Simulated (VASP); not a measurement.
PdIn (CsCl type): the bulk modulus from VASP (plane waves, PAW) at several levels of theory. Static lattice, third-order Birch-Murnaghan fit over five volumes.

```json
[
 {"level": "LDA", "bulk modulus (GPa)": "152"},
 {"level": "PBE", "bulk modulus (GPa)": "113"},
 {"level": "PBEsol", "bulk modulus (GPa)": "138"},
 {"level": "SCAN", "bulk modulus (GPa)": "136"},
 {"level": "r2SCAN", "bulk modulus (GPa)": "134"}
]
```

The cell of the LDA run:

InPd is modelled in the cubic space group Pm-3m (No. 221), the CsCl type structure, Pearson symbol cP2. Lattice parameters: a = b = c = 3.218 Å, α = β = γ = 90.00°. In on 1b has 8 Pd at 2.787 Å and 6 In at 3.218 Å. Pd on 1a has 8 In at 2.787 Å and 6 Pd at 3.218 Å. (Neighbours: up to the widest gap in distance over summed covalent radii, below 1.35, at either atom.)

Only levels that ran to the end are used. Left out are those held back, those with too coarse a band path, GW runs whose mesh misses a band edge, hybrids' fits of cells that aren't cubic and levels without matching references; a question may draw on a part of the rest.

The compound is PdIn in the CsCl type structure.
